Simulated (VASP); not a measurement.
The cell holds one Al3Sc (L1_2) (111) slab, with vacuum along c, ions free to move until forces fall under 0.03 eV/Å, no reconstruction beyond this cell, dipole correction on.

Data:

```
CELL_PARAMETERS angstrom
      5.80815     0.00000     0.00000
     -2.90408     5.03001     0.00000
      0.00000     0.00000    24.51022
ATOMIC_POSITIONS crystal
  Sc 0.00000 0.00000 0.35541
  Sc 0.33333 0.66667 0.45348
  Sc 0.66667 0.33333 0.54652
  Sc 0.00000 0.00000 0.64459
  Al 0.50146 0.49854 0.34918
  Al 0.50146 0.00293 0.34918
  Al 0.99707 0.49854 0.34918
  Al 0.83068 0.16932 0.44961
  Al 0.83068 0.66136 0.44961
  Al 0.33864 0.16932 0.44961
  Al 0.16932 0.83068 0.55039
  Al 0.16932 0.33864 0.55039
  Al 0.66136 0.83068 0.55039
  Al 0.49854 0.50146 0.65082
  Al 0.49854 0.99707 0.65082
  Al 0.00293 0.50146 0.65082
```

Computed with PBE GGA, VASP's PBE PAW potentials (set 64) (plane waves; VASP). Numerical set-up: 400 eV cut-off, 6×6×1 Γ-centred mesh, first-order Methfessel-Paxton smearing of 0.10 eV, potentials Sc_sv Al.

Slab and bulk use different k-meshes, so the surface energy is good to a few per cent at best.

surface energy: 77 meV/Å²
work function: 4.29 eV
band gap (on the k-mesh): none (metal, semimetal or under 0.01 eV)

The cell is a thin slab with vacuum, built from Al3Sc (L1_2): (111) face.
